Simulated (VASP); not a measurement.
```xyz
2
Lattice="4.0759 -2.2930 0.0000 4.0759 2.2930 0.0000 2.8603 0.0000 3.6284" Properties=species:S:1:pos:R:3 pbc="T T T"
Bi     2.5768     0.0000     0.8490
Bi     8.4823     0.0000     2.7793
```

The base run (VASP): PBE GGA, plane waves, VASP's PBE PAW potentials (set 64). Settings: 400 eV cut-off, 9×9×9 Γ-centred mesh, first-order Methfessel-Paxton smearing of 0.10 eV, potentials Bi_d.

The base run took about 70 core-seconds. The timings are rough (shared machines, no repeats); factors under 2 mean little.

Pressures at a finite cut-off hold a Pulay part, which the rows with the same potential and a higher ENCUT test. All runs leave out spin–orbit coupling, which matters in Bi.

```tsv
setting	cost over the base run	electronic steps	bands	pressure (GPa)
ENCUT = 520, POTCAR Bi (PBE.64 set)	within a factor of 2	11	9	4.67
base run	reference	11	19	4.50
ENCUT = 520	within a factor of 2	11	19	4.55
ENCUT = 800	…	11	19	…
```

Q: Fill in the missing entries.

A: 
- ENCUT = 800, cost over the base run: about 4 times
- ENCUT = 800, pressure (GPa): 4.61

Left out are runs that failed, have no time on record or changed the cell.

The compound is Bi in the a7 structure. The cell was not relaxed at this level, it is distorted from the ideal structure.
